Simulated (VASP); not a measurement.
A run of VASP 6.6.1:

The input INCAR:

```
SYSTEM = ZnCdTeSe
PREC = Accurate
ENCUT = 520
EDIFF = 1E-6
ISMEAR = 0
SIGMA = 0.02
LREAL = Auto
LASPH = .TRUE.
NELM = 60
ALGO = Fast
ISIF = 2
LWAVE = .FALSE.
LCHARG = .FALSE.
GGA = PS
NBANDS = 86
```

File KPOINTS:

```
Automatic mesh
0
G
  6 4 1
  0 0 0
```

POSCAR

```
ZnCdTeSe
1.0
    4.3055731906      0.0000000000      0.0000000000
    0.0000000000      6.0890000000      0.0000000000
    0.0000000000      0.0000000000     17.2222927626
Cd Se Zn Te
4 4 4 4
Direct
    0.0000000000      0.0000000000      0.0000000000
    0.5000000000      0.5000000000      0.1250000000
    0.0000000000      0.0000000000      0.2500000000
    0.5000000000      0.5000000000      0.3750000000
    0.5000000000      0.2500000000      0.0000000000
    0.0000000000      0.7500000000      0.1250000000
    0.5000000000      0.2500000000      0.2500000000
    0.0000000000      0.7500000000      0.3750000000
    0.0000000000      0.0000000000      0.5000000000
    0.5000000000      0.5000000000      0.6250000000
    0.0000000000      0.0000000000      0.7500000000
    0.5000000000      0.5000000000      0.8750000000
    0.5000000000      0.2500000000      0.5000000000
    0.0000000000      0.7500000000      0.6250000000
    0.5000000000      0.2500000000      0.7500000000
    0.0000000000      0.7500000000      0.8750000000
```

Potentials or basis: VASP PAW PBE potentials, release 64 (Cd, Se, Zn, Te).

Launch:

```sh
$ cat potpaw_PBE.64/Cd/POTCAR potpaw_PBE.64/Se/POTCAR potpaw_PBE.64/Zn/POTCAR potpaw_PBE.64/Te/POTCAR > POTCAR
$ mpirun -np 1 vasp_std > vasp.out
```

Hardware: 1 thread of Intel(R) Xeon(R) Platinum 8488C (Sapphire Rapids), on a shared host.

Estimate the wall time of this run.

It took 12 min on 1 thread of Intel(R) Xeon(R) Platinum 8488C (Sapphire Rapids), on a shared host, peak memory 0.63 GiB. Counts: scf iterations 17, k points 12.
